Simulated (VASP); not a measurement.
VASP runs on Se (space group P3_121) share one base input (PBE GGA, plane waves, VASP's PBE PAW potentials (set 64)) and change the settings named in each case.

File POSCAR:
```
Se
1
    4.5471650000     0.0000000000     0.0000000000
   -2.2735830000     3.9379610000     0.0000000000
    0.0000000000     0.0000000000     5.0256010000
Se
3
Direct
  0.2178900000   0.0000000000   0.3333330000
  0.0000000000   0.2178900000   0.6666670000
  0.7821100000   0.7821100000   0.0000000000
```

### INCAR
```
ALGO = Normal
EDIFF = 1E-6
ENCUT = 300
GGA = PE
ISIF = 2
ISMEAR = 0
LASPH = T
LCHARG = F
LMAXMIX = 4
LREAL = F
LWAVE = F
NELM = 100
PREC = Accurate
SIGMA = 0.01
SYSTEM = Se
```

KPOINTS:
```
Automatic
0
G
7 7 6
0 0 0
```

POTCAR, in this order: Se (PBE.64 set). Program: vasp_std.

| change | E (eV/atom) | P (GPa) | largest force (eV/Å) |
|---|---|---|---|
| base run | -3.5031 | 0.15 | 0.033 |
| GGA = PS | ___ | ___ | ___ |
| GGA_COMPAT = .FALSE., LNONCOLLINEAR = .TRUE., LSORBIT = .TRUE., MAGMOM = 0.0 0.0 0.0 0.0 0.0 0.0 0.0 0.0 0.0, program vasp_ncl | ___ | ___ | ___ |
| KPOINTS 2×2×1 Γ-centred mesh | -3.8161 | -1.99 | 1.590 |

Task: What belongs in the gaps?

Result: 
- GGA = PS, E (eV/atom): -3.8057
- GGA = PS, P (GPa): -1.99
- GGA = PS, largest force (eV/Å): 0.092
- GGA_COMPAT = .FALSE., LNONCOLLINEAR = .TRUE., LSORBIT = .TRUE., MAGMOM = 0.0 0.0 0.0 0.0 0.0 0.0 0.0 0.0 0.0, program vasp_ncl, E (eV/atom): -3.5259
- GGA_COMPAT = .FALSE., LNONCOLLINEAR = .TRUE., LSORBIT = .TRUE., MAGMOM = 0.0 0.0 0.0 0.0 0.0 0.0 0.0 0.0 0.0, program vasp_ncl, P (GPa): 0.23
- GGA_COMPAT = .FALSE., LNONCOLLINEAR = .TRUE., LSORBIT = .TRUE., MAGMOM = 0.0 0.0 0.0 0.0 0.0 0.0 0.0 0.0 0.0, program vasp_ncl, largest force (eV/Å): 0.048

Energies of different potentials or functionals have different zeros.

The structure comes from a computed database's Se entry; how it stands against other phases isn't given here. The cell was not relaxed at this level.
